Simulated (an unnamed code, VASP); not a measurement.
**NiTe2 in two plane-wave programs**

Aim: how closely do two programs agree when they are given the same cell, functional and k mesh? The cell is taken from a series of runs on this material, whose earlier steps may have relaxed, scaled, displaced or heated it; both programs get it as it stands.

Program: the unnamed code. Level of theory: plane waves, with VASP 6.6.1 beside it; PBEsol. Results are calculated unless marked as measured.

### 1. Set-up

The cell holds 3 atoms: 1 Ni and 2 Te. Its edges and angles: a = 3.627 Å, b = 3.627 Å, c = 31.000 Å, α = 90.0°, β = 90.0°, γ = 120.0°. It derives from NiTe2. Vacuum lies along c.

Structure file:

```xyz
3
Lattice="3.6267 0.0000 0.0000 -1.8134 3.1408 0.0000 0.0000 0.0000 31.0000" Properties=species:S:1:pos:R:3
Ni    0.0000    2.0939   10.0000
Te    1.8134    1.0469   11.4666
Te    1.8134    1.0469    8.5334
```

### 2. VASP: zone-centre phonons, PBEsol

Second derivatives magnify differences that forces hide, and they need a tight electronic threshold.

Lines of VASP's logs that name or quote its potential files are left out.

INCAR reads:

```
SYSTEM = NiTe2
PREC = Accurate
ENCUT = 600
EDIFF = 1E-08
NELM = 120
ISMEAR = 1
SIGMA = 0.2
LREAL = .FALSE.
ALGO = Normal
GGA = PS
NBANDS = 17
LASPH = .TRUE.
LORBIT = 11
LWAVE = .FALSE.
LCHARG = .FALSE.
ISIF = 2
IBRION = 8
GGA_COMPAT = .FALSE.
NELMDL = -8
KPAR = 2
```

POSCAR reads:

```
NiTe2
1.0
    3.6267377545      0.0000000000      0.0000000000
   -1.8133688772      3.1408470283      0.0000000000
    0.0000000000      0.0000000000     31.0000000000
Ni Te
1 2
Direct
    0.3333333333      0.6666666667      0.3225806452
    0.6666666666      0.3333333334      0.3698891835
    0.6666666666      0.3333333334      0.2752721069
```

KPOINTS reads:

```
Automatic mesh
0
Gamma
18 18 1
0 0 0
```

The projector-augmented-wave data sets are Ni and Te (PBE family, release 64).

Run with:

```
$ mpirun -np 2 vasp_std
```

Numbers of over 12 decimals in the logs are rounded to 6 here.

Output:

```text
[banner, memory and clock lines left out]
running    2 mpi-ranks, on    1 nodes
 distrk:  each k-point on    1 cores,    2 groups
 distr:  one band on    1 cores,    1 groups

 POSCAR found type information on POSCAR NiTe
 POSCAR found :  2 types and       3 ions
|                                                                             |
|               ----> ADVICE to this user running VASP <----                  |
|                                                                             |
|     You enforced a specific xc type in the INCAR file but a different       |
|     [... a line on the potential file left out ...]
|     I HOPE YOU KNOW WHAT YOU ARE DOING!                                     |
|                                                                             |

 LDA part: xc-table for (Slater+PW92), standard interpolation
 POSCAR, INCAR and KPOINTS ok, starting setup
 FFT: planning ... GRIDC
 FFT: planning ... GRID_SOFT
 FFT: planning ... GRID
 WAVECAR not read
 entering main loop
       N       E                     dE             d eps       ncg     rms          rms(c)
DAV:   1     0.144780887080E+03    0.14478E+03   -0.73612E+03  1258   0.102E+03
DAV:   2    -0.269678708595E+00   -0.14505E+03   -0.13836E+03  1692   0.208E+02
DAV:   3    -0.138218131641E+02   -0.13552E+02   -0.13397E+02  1554   0.701E+01
DAV:   4    -0.143022747925E+02   -0.48046E+00   -0.47975E+00  1944   0.139E+01
DAV:   5    -0.143098403549E+02   -0.75656E-02   -0.75649E-02  2033   0.153E+00
DAV:   6    -0.143100258525E+02   -0.18550E-03   -0.18550E-03  2009   0.162E-01
DAV:   7    -0.143100324734E+02   -0.66209E-05   -0.66209E-05  1989   0.278E-02
DAV:   8    -0.143100327210E+02   -0.24768E-06   -0.24753E-06  2018   0.402E-03    0.144E+01
DAV:   9    -0.172726359574E+02   -0.29626E+01   -0.38412E+01  1310   0.101E+02    0.190E+01
DAV:  10    -0.134331673194E+02    0.38395E+01   -0.76072E+00  1616   0.712E+01    0.521E+00
DAV:  11    -0.138073674521E+02   -0.37420E+00   -0.49357E+00  1748   0.339E+01    0.744E+00
DAV:  12    -0.133448259165E+02    0.46254E+00   -0.22997E+00  1436   0.254E+01    0.146E+00
DAV:  13    -0.133473235646E+02   -0.24976E-02   -0.82871E-02  1430   0.200E+00    0.130E+00
DAV:  14    -0.133379641552E+02    0.93594E-02   -0.22416E-02  1580   0.256E+00    0.623E-01
[...]
DAV:  26    -0.133372079662E+02   -0.15329E-05   -0.24124E-08  1308   0.133E-03    0.139E-04
DAV:  27    -0.133372091225E+02   -0.11563E-05   -0.18408E-08  1292   0.590E-04    0.240E-04
DAV:  28    -0.133372094795E+02   -0.35696E-06   -0.42200E-10  1311   0.246E-04    0.197E-04
DAV:  29    -0.133372097743E+02   -0.29485E-06   -0.18135E-09  1201   0.580E-04    0.423E-05
DAV:  30    -0.133372098974E+02   -0.12308E-06    0.83325E-10  1147   0.196E-04    0.116E-04
DAV:  31    -0.133372099230E+02   -0.25557E-07    0.17429E-09  1206   0.289E-04    0.298E-05
DAV:  32    -0.133372099380E+02   -0.15057E-07    0.19036E-09  1027   0.551E-05    0.113E-05
DAV:  33    -0.133372099458E+02   -0.77998E-08    0.19844E-09  1083   0.296E-05
   1 F= -.13337210E+02 E0= -.13335162E+02  d E =-.614390E-02
 Linear response reoptimize wavefunctions to high precision
DAV:   1    -0.133372099475E+02   -0.17076E-08    0.20261E-09  1177   0.165E-05
DAV:   2    -0.133372099475E+02    0.46384E-10    0.20292E-09  1103   0.646E-06
DAV:   3    -0.133372099475E+02   -0.30923E-10    0.20323E-09  1096   0.356E-06
 Linear response DOF=           4
 Linear response progress:
  Degree of freedom:   1/  4
       N       E                     dE             d eps       ncg     rms          rms(c)
RMM:   1    -0.193510119440E+00   -0.19351E+00   -0.12937E-01  9400   0.249E+00
RMM:   2    -0.187624802896E+00    0.58853E-02   -0.43059E-03  7935   0.698E-01    0.179E-01
RMM:   3    -0.187747760202E+00   -0.12296E-03   -0.41353E-04  8396   0.145E-01    0.104E-01
RMM:   4    -0.188175116183E+00   -0.42736E-03   -0.15050E-04  8861   0.911E-02    0.118E-02
RMM:   5    -0.188224068726E+00   -0.48953E-04   -0.50025E-06  8923   0.195E-02    0.597E-03
RMM:   6    -0.188215943570E+00    0.81252E-05   -0.15485E-06  7783   0.148E-02    0.813E-03
RMM:   7    -0.188211566054E+00    0.43775E-05   -0.10211E-06  7567   0.127E-02    0.108E-03
RMM:   8    -0.188210101496E+00    0.14646E-05   -0.78425E-08  9438   0.172E-03    0.744E-04
RMM:   9    -0.188207374148E+00    0.27273E-05   -0.12509E-08  9079   0.718E-04    0.255E-04
RMM:  10    -0.188206783209E+00    0.59094E-06   -0.68901E-09  9933   0.218E-04    0.145E-04
RMM:  11    -0.188206533648E+00    0.24956E-06   -0.97162E-09  9718   0.821E-05    0.279E-05
RMM:  12    -0.188206618424E+00   -0.84777E-07   -0.13156E-08  9725   0.378E-05    0.184E-05
RMM:  13    -0.188206604003E+00    0.14421E-07    0.33127E-09  9891   0.159E-05    0.127E-06
RMM:  14    -0.188206605054E+00   -0.10513E-08    0.21255E-09 10103   0.641E-06    0.954E-07
 first order change of Fermi-energy   0.53070E-04
 force on displaced ion       1 direction 1 :  -7.141   0.000   0.000
 Linear response progress:
  Degree of freedom:   2/  4
       N       E                     dE             d eps       ncg     rms          rms(c)
RMM:   1    -0.202187710645E+00   -0.20219E+00   -0.12031E-01  2201   0.241E+00
RMM:   2    -0.196178970891E+00    0.60087E-02   -0.40962E-03  1772   0.705E-01    0.222E-01
RMM:   3    -0.196325614997E+00   -0.14664E-03   -0.56683E-04  1990   0.185E-01    0.126E-01
RMM:   4    -0.196692449564E+00   -0.36683E-03   -0.13675E-04  2172   0.934E-02    0.375E-02
RMM:   5    -0.196811963357E+00   -0.11951E-03   -0.57347E-05  2188   0.420E-02    0.176E-02
RMM:   6    -0.196862160331E+00   -0.50197E-04   -0.69690E-06  2184   0.160E-02    0.524E-03
RMM:   7    -0.196853379406E+00    0.87809E-05   -0.16976E-07  2061   0.517E-03    0.191E-03
RMM:   8    -0.196852822715E+00    0.55669E-06   -0.11905E-07  1857   0.435E-03    0.135E-03
RMM:   9    -0.196852055348E+00    0.76737E-06   -0.27673E-08  1891   0.184E-03    0.377E-04
RMM:  10    -0.196850646498E+00    0.14089E-05   -0.15710E-08  2181   0.624E-04    0.238E-04
RMM:  11    -0.196850593334E+00    0.53163E-07   -0.36706E-09  2251   0.146E-04    0.155E-04
RMM:  12    -0.196850726844E+00   -0.13351E-06   -0.15487E-09  2216   0.598E-05    0.113E-04
RMM:  13    -0.196850644934E+00    0.81910E-07   -0.31695E-09  2013   0.117E-04    0.728E-05
RMM:  14    -0.196850696334E+00   -0.51400E-07   -0.11733E-08  2245   0.309E-05    0.282E-05
RMM:  15    -0.196850725977E+00   -0.29643E-07   -0.61455E-09  2198   0.699E-05    0.446E-05
RMM:  16    -0.196850702394E+00    0.23582E-07   -0.21363E-09  2310   0.250E-05    0.412E-05
RMM:  17    -0.196850646665E+00    0.55730E-07    0.76656E-09  2254   0.301E-05    0.202E-05
RMM:  18    -0.196850649805E+00   -0.31401E-08   -0.10815E-09  2289   0.122E-05    0.120E-05
 first order change of Fermi-energy   0.13774E-02
 force on displaced ion       1 direction 3 :  -0.000   0.000  -6.144
 Linear response progress:
  Degree of freedom:   3/  4
       N       E                     dE             d eps       ncg     rms          rms(c)
RMM:   1    -0.392664084128E-01   -0.39266E-01    0.38000E-02 13690   0.115E+00
RMM:   2    -0.381795824306E-01    0.10868E-02   -0.27827E-03  8311   0.490E-01    0.748E-02
RMM:   3    -0.382307510529E-01   -0.51169E-04   -0.38668E-04  8638   0.122E-01    0.356E-02
RMM:   4    -0.381912660462E-01    0.39485E-04   -0.24622E-05  9153   0.333E-02    0.260E-02
RMM:   5    -0.381472055498E-01    0.44060E-04   -0.54211E-06  9539   0.162E-02    0.194E-03
RMM:   6    -0.381413011290E-01    0.59044E-05   -0.44129E-07  9763   0.449E-03    0.171E-03
RMM:   7    -0.381400369737E-01    0.12642E-05   -0.35018E-08  8315   0.346E-03    0.155E-03
RMM:   8    -0.381367835580E-01    0.32534E-05   -0.77520E-08  8107   0.194E-03    0.225E-04
RMM:   9    -0.381359982838E-01    0.78527E-06   -0.28332E-08  9993   0.602E-04    0.137E-04
RMM:  10    -0.381359287443E-01    0.69540E-07   -0.69273E-09 10261   0.180E-04    0.907E-05
RMM:  11    -0.381358269207E-01    0.10182E-06   -0.51897E-09  9984   0.703E-05    0.232E-05
RMM:  12    -0.381358170486E-01    0.98721E-08   -0.72115E-09 10211   0.302E-05    0.555E-06
 first order change of Fermi-energy   0.55258E-04
 force on displaced ion       2 direction 1 :  -3.825  -0.000  -0.000
 Linear response progress:
  Degree of freedom:   4/  4
       N       E                     dE             d eps       ncg     rms          rms(c)
RMM:   1    -0.822586078710E-01   -0.82259E-01    0.60950E-02  2688   0.127E+00
RMM:   2    -0.817485554788E-01    0.51005E-03   -0.35858E-03  1913   0.520E-01    0.159E-01
RMM:   3    -0.823585364244E-01   -0.60998E-03   -0.18087E-03  1868   0.476E-01    0.246E-01
RMM:   4    -0.818393042347E-01    0.51923E-03   -0.13185E-03  1822   0.396E-01    0.864E-02
RMM:   5    -0.818350996183E-01    0.42046E-05   -0.94283E-05  2000   0.733E-02    0.468E-02
RMM:   6    -0.818418765522E-01   -0.67769E-05   -0.20186E-05  2209   0.236E-02    0.179E-02
RMM:   7    -0.818286318930E-01    0.13245E-04   -0.98170E-06  2189   0.133E-02    0.648E-03
RMM:   8    -0.818248205763E-01    0.38113E-05   -0.90258E-07  2045   0.612E-03    0.366E-03
RMM:   9    -0.818190010582E-01    0.58195E-05   -0.23372E-07  1858   0.477E-03    0.782E-04
RMM:  10    -0.818187965892E-01    0.20447E-06   -0.11407E-07  2245   0.113E-03    0.799E-04
RMM:  11    -0.818189584079E-01   -0.16182E-06   -0.15970E-08  2222   0.319E-04    0.594E-04
RMM:  12    -0.818185456677E-01    0.41274E-06   -0.38298E-09  1919   0.725E-04    0.484E-04
RMM:  13    -0.818186492428E-01   -0.10358E-06    0.14953E-08  2220   0.226E-04    0.292E-04
RMM:  14    -0.818181167734E-01    0.53247E-06    0.84172E-09  2156   0.192E-04    0.127E-04
RMM:  15    -0.818175151900E-01    0.60158E-06   -0.25920E-08  2358   0.235E-04    0.709E-05
RMM:  16    -0.818174896174E-01    0.25573E-07   -0.38371E-08  2192   0.920E-05    0.721E-05
RMM:  17    -0.818174727116E-01    0.16906E-07   -0.33744E-09  2358   0.467E-05    0.247E-05
RMM:  18    -0.818174671857E-01    0.55260E-08   -0.47903E-08  2377   0.479E-05    0.132E-05
 first order change of Fermi-energy  -0.13942E+01
 force on displaced ion       2 direction 3 :   0.000  -0.000  -6.558
 Linear response finished
```

From OUTCAR (step 2):

```text
ion  position               nearest neighbor table
   1  0.333  0.667  0.323-   2 2.56   3 2.56   2 2.56   3 2.56   2 2.56   3 2.56
   2  0.667  0.333  0.370-   1 2.56   1 2.56   1 2.56   3 2.93
   3  0.667  0.333  0.275-   1 2.56   1 2.56   1 2.56   2 2.93

  LATTYP: Found a hexagonal cell.
 ALAT       =     3.6267377545
 C/A-ratio  =     8.5476265720

 Subroutine GETGRP returns: Found 12 space group operations
 (whereof  6 operations were pure point group operations)

The static configuration has the point symmetry C_3v.
 The point group associated with its full space group is D_3h.

 Found     37 irreducible k-points:

   k-points           NKPTS =     37   k-points in BZ     NKDIM =     37   number of bands    NBANDS=     17

   dimension x,y,z NGX =    30 NGY =   30 NGZ =  250
   dimension x,y,z NGXF=    60 NGYF=   60 NGZF=  500

   ENCUT  =  600.0 eV  44.10 Ry    6.64 a.u.   7.24  7.24 61.91*2*pi/ulx,y,z

   NELECT =      22.0000    total number of electrons

 k-points in reciprocal lattice and weights: Automatic mesh
   0.00000000  0.00000000  0.00000000       0.003
   0.05555556  0.00000000  0.00000000       0.019
   0.11111111  0.00000000  0.00000000       0.019
   0.16666667  0.00000000  0.00000000       0.019
   0.22222222 -0.00000000  0.00000000       0.019
   0.27777778 -0.00000000  0.00000000       0.019
   0.33333333  0.00000000  0.00000000       0.019
   0.38888889  0.00000000  0.00000000       0.019
   0.44444444 -0.00000000  0.00000000       0.019
[...]
0.33333333  0.27777778  0.00000000       0.037
   0.33333333  0.33333333  0.00000000       0.006

 average (electrostatic) potential at core
       1 -93.1197       2 -96.6115       3 -96.6115

  Total        0.0272246      0.0272246      0.0592131      0.0000000      0.0000000      0.0000000
  in kB        0.1235229      0.1235229      0.2686603      0.0000000      0.0000000      0.0000000
  external PRESSURE =       0.1719020 kB  Pullay stress =       0.0000000 kB

  energy-cutoff  :      600.00
  volume of cell :      353.12
      direct lattice vectors                 reciprocal lattice vectors
     3.626737755  0.000000000  0.000000000     0.275729889  0.159192726  0.000000000
    -1.813368877  3.140847028  0.000000000     0.000000000  0.318385452  0.000000000
     0.000000000  0.000000000 31.000000000     0.000000000  0.000000000  0.032258065

 POSITION                                       TOTAL-FORCE (eV/Angst)
 -----------------------------------------------------------------------------------
     -0.00000      2.09390     10.00000        -0.000000      0.000000      0.000000
      1.81337      1.04695     11.46656         0.000000     -0.000000      0.023878
      1.81337      1.04695      8.53344         0.000000     -0.000000     -0.023878
 -----------------------------------------------------------------------------------
    total drift:                                0.000000     -0.000000     -0.000022

 Eigenvectors and eigenvalues of the dynamical matrix
 ----------------------------------------------------

   1 f  =    6.052578 THz    38.029467 2PiTHz  201.892257 cm-1    25.031438 meV
             X         Y         Z           dx          dy          dz
     -0.000000  2.093898 10.000000    -0.395945   -0.809315    0.000000
      1.813369  1.046949 11.466565     0.134821    0.275576   -0.000000
      1.813369  1.046949  8.533435     0.134821    0.275576   -0.000000

   2 f  =    6.052578 THz    38.029467 2PiTHz  201.892257 cm-1    25.031438 meV
             X         Y         Z           dx          dy          dz
     -0.000000  2.093898 10.000000     0.809315   -0.395945   -0.000000
      1.813369  1.046949 11.466565    -0.275576    0.134821    0.000000
      1.813369  1.046949  8.533435    -0.275576    0.134821    0.000000

   3 f  =    5.607188 THz    35.230999 2PiTHz  187.035646 cm-1    23.189454 meV
             X         Y         Z           dx          dy          dz
     -0.000000  2.093898 10.000000    -0.000000    0.000000   -0.902106
      1.813369  1.046949 11.466565     0.000000   -0.000000    0.305126
      1.813369  1.046949  8.533435    -0.000000   -0.000000    0.305126

   4 f  =    4.389520 THz    27.580170 2PiTHz  146.418642 cm-1    18.153590 meV
             X         Y         Z           dx          dy          dz
     -0.000000  2.093898 10.000000    -0.000000   -0.000000    0.000000
      1.813369  1.046949 11.466565     0.000000    0.000000    0.707107
      1.813369  1.046949  8.533435    -0.000000   -0.000000   -0.707107

   5 f  =    2.785393 THz    17.501143 2PiTHz   92.910725 cm-1    11.519457 meV
             X         Y         Z           dx          dy          dz
     -0.000000  2.093898 10.000000     0.000000    0.000000   -0.000000
      1.813369  1.046949 11.466565    -0.310742   -0.635169   -0.000000
      1.813369  1.046949  8.533435     0.310742    0.635169   -0.000000

   6 f  =    2.785393 THz    17.501143 2PiTHz   92.910725 cm-1    11.519457 meV
             X         Y         Z           dx          dy          dz
     -0.000000  2.093898 10.000000     0.000000   -0.000000   -0.000000
      1.813369  1.046949 11.466565    -0.635169    0.310742    0.000000
      1.813369  1.046949  8.533435     0.635169   -0.310742   -0.000000

   7 f/i=    0.005556 THz     0.034909 2PiTHz    0.185325 cm-1     0.022977 meV
             X         Y         Z           dx          dy          dz
     -0.000000  2.093898 10.000000     0.000000    0.000000   -0.431514
      1.813369  1.046949 11.466565     0.000000    0.000000   -0.637885
      1.813369  1.046949  8.533435     0.000000    0.000000   -0.637885

   8 f/i=    0.009776 THz     0.061421 2PiTHz    0.326076 cm-1     0.040428 meV
             X         Y         Z           dx          dy          dz
     -0.000000  2.093898 10.000000    -0.204656    0.382562   -0.000000
      1.813369  1.046949 11.466565    -0.300518    0.561757   -0.000000
      1.813369  1.046949  8.533435    -0.300518    0.561757   -0.000000

   9 f/i=    0.009776 THz     0.061421 2PiTHz    0.326076 cm-1     0.040428 meV
             X         Y         Z           dx          dy          dz
     -0.000000  2.093898 10.000000     0.382562    0.204656    0.000000
      1.813369  1.046949 11.466565     0.561757    0.300518    0.000000
      1.813369  1.046949  8.533435     0.561757    0.300518    0.000000

 ELASTIC MODULI CONTR FROM IONIC RELAXATION (kBar)
 Direction    XX          YY          ZZ          XY          YZ          ZX
 --------------------------------------------------------------------------------
 XX        -130.3234    -66.9561   -138.9292     -0.0000      0.0000      0.0000
 YY         -66.9561   -130.3234   -138.9292     -0.0000     -0.0000     -0.0000
 ZZ        -138.9292   -138.9292   -195.6748     -0.0000     -0.0000     -0.0000
 XY          -0.0000     -0.0000     -0.0000    -31.6836      0.0000      0.0000
 YZ           0.0000     -0.0000     -0.0000      0.0000    -74.9955     -0.0000
 ZX           0.0000     -0.0000     -0.0000      0.0000     -0.0000    -61.6974
 --------------------------------------------------------------------------------
```

This run has no spin polarisation, so a moment on Ni, if there is one, isn't seen.

(Continued in part 2 of 2.)

[Lines on the potential files, build, host, timing and source positions are cut from VASP's logs without a mark.]

[Logs are printed without paths, hosts, clocks, repeated set-up lines and the standing remarks that a program may print on its own settings, such as how far it seeks lower states.]

[Hosts, paths, dates, database ids (printed as entryN), source tags and the programs' standing remarks are cut or masked in the printed files.]

[VASP runs that did not converge can be left out without a line of their own.]
